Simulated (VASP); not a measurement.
These are AM05 GGA, VASP's PBE PAW potentials (set 64) (plane waves; VASP 6.6.1) values and carry that method's errors.

VASP ran on this input.

**POSCAR**
```
HfS2
1
    1.8174901478    -3.1479850661     0.0000000000
    1.8174901478     3.1479850661     0.0000000000
    0.0000000000     0.0000000000     6.6513053045
Hf S
1 2
Direct
  1.0000000000   0.0000000000   0.0000000000
  0.3333330000   0.6666670000   0.2184276478
  0.6666670000   0.3333330000   0.7815723522
```

INCAR:
```
SYSTEM = HfS2
PREC = Accurate
ENCUT = 520
EDIFF = 1E-7
NELM = 100
ALGO = Normal
LREAL = .FALSE.
LASPH = .TRUE.
ISMEAR = 0
SIGMA = 0.05
GGA = AM
LMAXMIX = 6
LWAVE = .FALSE.
LCHARG = .FALSE.
ISIF = 4
IBRION = 2
NSW = 30
EDIFFG = -0.01
```

File KPOINTS:
```
Automatic mesh
0
Gamma
7 7 4
0 0 0
```

POTCAR, in this order: Hf_pv S (PBE.64 set). Program: vasp_std.

Output

### OSZICAR
```
       N       E                     dE             d eps       ncg     rms          rms(c)
DAV:   1     0.958085531982E+02    0.95809E+02   -0.11018E+04   864   0.128E+03
DAV:   2    -0.190478692920E+02   -0.11486E+03   -0.11206E+03  1127   0.253E+02
DAV:   3    -0.249490657733E+02   -0.59012E+01   -0.58917E+01  1169   0.530E+01
DAV:   4    -0.250297828157E+02   -0.80717E-01   -0.80690E-01  1134   0.700E+00
DAV:   5    -0.250319543075E+02   -0.21715E-02   -0.21712E-02  1191   0.105E+00    0.499E+01
DAV:   6    -0.234507854522E+02    0.15812E+01   -0.51364E+00   994   0.114E+01    0.369E+01
DAV:   7    -0.233911445703E+02    0.59641E-01   -0.17460E+00  1099   0.835E+00    0.352E+00
DAV:   8    -0.233315701222E+02    0.59574E-01   -0.28610E-01   994   0.346E+00    0.193E+00
DAV:   9    -0.233293716393E+02    0.21985E-02   -0.33621E-02  1217   0.118E+00    0.862E-01
DAV:  10    -0.233294626811E+02   -0.91042E-04   -0.30911E-03  1127   0.329E-01    0.302E-01
DAV:  11    -0.233296843676E+02   -0.22169E-03   -0.88903E-04  1097   0.182E-01    0.398E-01
DAV:  12    -0.233296274570E+02    0.56911E-04   -0.20504E-04  1120   0.810E-02    0.901E-02
DAV:  13    -0.233296378120E+02   -0.10355E-04   -0.21071E-05  1092   0.334E-02    0.125E-02
DAV:  14    -0.233296416269E+02   -0.38149E-05   -0.50910E-06  1162   0.153E-02    0.647E-03
DAV:  15    -0.233296418260E+02   -0.19911E-06   -0.23557E-07  1152   0.360E-03    0.365E-03
DAV:  16    -0.233296419072E+02   -0.81167E-07   -0.10036E-07   935   0.208E-03
   1 F= -.23329642E+02 E0= -.23329642E+02  d E =-.233296E+02
       N       E                     dE             d eps       ncg     rms          rms(c)
DAV:   1    -0.233408227295E+02   -0.11181E-01   -0.93239E-01   840   0.541E+00    0.126E+00
DAV:   2    -0.233414534100E+02   -0.63068E-03   -0.46105E-02   903   0.140E+00    0.715E-01
DAV:   3    -0.233409793284E+02    0.47408E-03   -0.20103E-03  1156   0.293E-01    0.267E-01
DAV:   4    -0.233408712484E+02    0.10808E-03   -0.44543E-04  1057   0.120E-01    0.108E-01
DAV:   5    -0.233408645134E+02    0.67350E-05   -0.49389E-05  1134   0.448E-02    0.323E-02
DAV:   6    -0.233408658888E+02   -0.13753E-05   -0.13669E-05  1064   0.232E-02    0.161E-02
DAV:   7    -0.233408666106E+02   -0.72183E-06   -0.16452E-06  1120   0.789E-03    0.907E-03
DAV:   8    -0.233408669467E+02   -0.33608E-06   -0.47974E-07  1091   0.435E-03    0.172E-03
DAV:   9    -0.233408670718E+02   -0.12508E-06   -0.23172E-07   905   0.308E-03    0.690E-04
DAV:  10    -0.233408670820E+02   -0.10225E-07   -0.28805E-08   651   0.121E-03
   2 F= -.23340867E+02 E0= -.23340867E+02  d E =-.112252E-01
       N       E                     dE             d eps       ncg     rms          rms(c)
DAV:   1    -0.233461321135E+02   -0.52650E-02   -0.14301E+00   840   0.670E+00    0.160E+00
DAV:   2    -0.233470987720E+02   -0.96666E-03   -0.70594E-02   875   0.173E+00    0.905E-01
DAV:   3    -0.233463527405E+02    0.74603E-03   -0.31082E-03  1141   0.367E-01    0.338E-01
DAV:   4    -0.233461821279E+02    0.17061E-03   -0.68642E-04  1071   0.149E-01    0.133E-01
DAV:   5    -0.233461717459E+02    0.10382E-04   -0.73719E-05  1113   0.549E-02    0.398E-02
DAV:   6    -0.233461744158E+02   -0.26699E-05   -0.19973E-05  1064   0.283E-02    0.198E-02
DAV:   7    -0.233461756264E+02   -0.12106E-05   -0.23717E-06  1127   0.964E-03    0.112E-02
DAV:   8    -0.233461762445E+02   -0.61812E-06   -0.84472E-07  1071   0.583E-03    0.163E-03
DAV:   9    -0.233461764199E+02   -0.17538E-06   -0.31533E-07   952   0.353E-03    0.831E-04
DAV:  10    -0.233461764480E+02   -0.28079E-07   -0.55847E-08   714   0.164E-03
   3 F= -.23346176E+02 E0= -.23346176E+02  d E =-.165345E-01
       N       E                     dE             d eps       ncg     rms          rms(c)
DAV:   1    -0.233617637011E+02   -0.15587E-01   -0.64900E-01   840   0.555E+00    0.930E-01
DAV:   2    -0.233516116957E+02    0.10152E-01   -0.35095E-02  1078   0.126E+00    0.410E-01
DAV:   3    -0.233498967320E+02    0.17150E-02   -0.42657E-03  1091   0.368E-01    0.191E-01
DAV:   4    -0.233495237493E+02    0.37298E-03   -0.64075E-04  1116   0.155E-01    0.113E-01
DAV:   5    -0.233494047265E+02    0.11902E-03   -0.30802E-04  1043   0.102E-01    0.458E-02
DAV:   6    -0.233494225368E+02   -0.17810E-04   -0.29113E-05  1044   0.371E-02    0.227E-02
DAV:   7    -0.233494310008E+02   -0.84640E-05   -0.10268E-05   952   0.187E-02    0.852E-03
DAV:   8    -0.233494331185E+02   -0.21177E-05   -0.20926E-06  1071   0.956E-03    0.378E-03
DAV:   9    -0.233494336691E+02   -0.55063E-06   -0.76982E-07  1015   0.612E-03    0.204E-03
DAV:  10    -0.233494336738E+02   -0.47457E-08   -0.31239E-08   742   0.120E-03
   4 F= -.23349434E+02 E0= -.23349434E+02  d E =-.325723E-02
       N       E                     dE             d eps       ncg     rms          rms(c)
DAV:   1    -0.233579546145E+02   -0.85209E-02   -0.41065E-01   840   0.442E+00    0.736E-01
DAV:   2    -0.233514888661E+02    0.64657E-02   -0.22310E-02  1078   0.101E+00    0.324E-01
DAV:   3    -0.233504098502E+02    0.10790E-02   -0.26867E-03  1112   0.296E-01    0.152E-01
DAV:   4    -0.233501718080E+02    0.23804E-03   -0.40261E-04  1123   0.123E-01    0.904E-02
DAV:   5    -0.233500940208E+02    0.77787E-04   -0.19860E-04  1043   0.822E-02    0.358E-02
DAV:   6    -0.233501055281E+02   -0.11507E-04   -0.18724E-05  1044   0.298E-02    0.178E-02
DAV:   7    -0.233501110787E+02   -0.55506E-05   -0.66521E-06   945   0.151E-02    0.660E-03
DAV:   8    -0.233501124853E+02   -0.14065E-05   -0.13734E-06  1071   0.775E-03    0.322E-03
DAV:   9    -0.233501128197E+02   -0.33443E-06   -0.47358E-07  1043   0.481E-03    0.168E-03
DAV:  10    -0.233501128214E+02   -0.16646E-08   -0.20444E-08   630   0.975E-04
   5 F= -.23350113E+02 E0= -.23350113E+02  d E =-.393637E-02
       N       E                     dE             d eps       ncg     rms          rms(c)
DAV:   1    -0.233502215821E+02   -0.10876E-03   -0.51524E-03   840   0.495E-01    0.820E-02
DAV:   2    -0.233501409362E+02    0.80646E-04   -0.27465E-04  1085   0.113E-01    0.358E-02
DAV:   3    -0.233501270717E+02    0.13864E-04   -0.33967E-05  1111   0.328E-02    0.168E-02
DAV:   4    -0.233501239957E+02    0.30760E-05   -0.49889E-06  1107   0.137E-02    0.100E-02
DAV:   5    -0.233501229938E+02    0.10019E-05   -0.24251E-06  1050   0.907E-03    0.399E-03
DAV:   6    -0.233501231671E+02   -0.17334E-06   -0.22531E-07   904   0.333E-03    0.195E-03
DAV:   7    -0.233501232615E+02   -0.94337E-07   -0.81291E-08   616   0.176E-03
   6 F= -.23350123E+02 E0= -.23350123E+02  d E =-.394681E-02
```

### OUTCAR
```
------------------------ aborting loop because EDIFF is reached ----------------------------------------
  FORCE on cell =-STRESS in cart. coord.  units (eV):
  Direction    XX          YY          ZZ          XY          YZ          ZX
  --------------------------------------------------------------------------------------
  Total        0.0447233      0.0447233      0.0397193      0.0000000      0.0000000      0.0000000
  in kB        0.9414628      0.9414627      0.8361240      0.0000000      0.0000000      0.0000000
  external PRESSURE =       0.9063498 kB  Pullay stress =       0.0000000 kB
  volume of cell :       76.11
      direct lattice vectors                 reciprocal lattice vectors
     1.797361157 -3.113120662  0.000000000     0.278185605 -0.160610543  0.000000000
     1.797361157  3.113120662  0.000000000     0.278185605  0.160610543 -0.000000000
     0.000000000  0.000000000  6.801117939    -0.000000000 -0.000000000  0.147034651
  FREE ENERGIE OF THE ION-ELECTRON SYSTEM (eV)
  ---------------------------------------------------
  free  energy   TOTEN  =       -23.3501232615 eV

  energy  without entropy=      -23.3501232615  energy(sigma->0) =      -23.35012326

 reached required accuracy - stopping structural energy minimisation
```
(Selected blocks of OUTCAR.)

**CONTCAR**
```
HfS2
   1.00000000000000
     1.7973611567876651   -3.1131206621270060    0.0000000000000000
     1.7973611567876651    3.1131206621270060    0.0000000000000000
     0.0000000000000000    0.0000000000000000    6.8011179386744338
  Hf              S
     1     2
Direct
     0.0000000000000000    0.0000000000000000    0.0000000000000000
     0.3333330000000032    0.6666669999999968    0.2118574719342806
     0.6666669999999968    0.3333330000000032    0.7881425280657193
```

Without a dispersion term in the relaxation, distances and binding between the weakly bound layers, chains or molecules are unreliable, and so is what depends on them.

The compound is HfS2 in the 1T layered structure. This cell is one point of a volume scan, at 1.03 of the reference volume. Symmetry was kept, so distortions that lower it aren't found.
